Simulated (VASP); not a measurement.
Input:

```
CELL_PARAMETERS angstrom
      0.00000     3.05832     3.05832
      3.05832     0.00000     3.05832
      3.05832     3.05832     0.00000
ATOMIC_POSITIONS crystal
  Ag 0.00000 0.00000 0.00000
  I  0.50000 0.50000 0.50000
```

Method: r2SCAN meta-GGA, VASP's PBE PAW potentials (set 64) (plane waves; VASP). Numerical set-up: 400 eV cut-off, 8×8×8 Γ-centred mesh, tetrahedra with Blöchl corrections, potentials Ag I.

Unless said otherwise, spin-orbit coupling is left out, though it shifts the bands of the heavy elements here.

Task: Give the energies of bands 2 to 12 at the high-symmetry points, in eV from the valence-band maximum.

Result: 
```csv
band,Γ,X,U,L,W
2,-3.23,-4.08,-4.09,-5.10,-4.16
3,-3.23,-3.37,-3.97,-4.18,-3.83
4,-3.18,-3.12,-3.83,-4.18,-3.83
5,-3.18,-2.90,-3.02,-2.98,-2.90
6,-3.18,-2.90,-2.93,-2.98,-2.79
7,-1.40,-2.69,-2.65,-2.63,-2.60
8,-1.40,-2.50,-2.38,0.00,-2.60
9,-1.40,-2.50,-1.30,0.00,-1.88
10,1.64,1.14,2.54,3.86,3.52
11,8.59,5.91,6.47,5.86,6.59
12,8.59,10.05,8.52,5.86,7.44
```

The gap is indirect, 1.14 eV, from the valence maximum at L to the conduction minimum at X.

The structure was generated: AgI was put into the rock salt type (Fm-3m), which need not be its known phase. It was relaxed first.
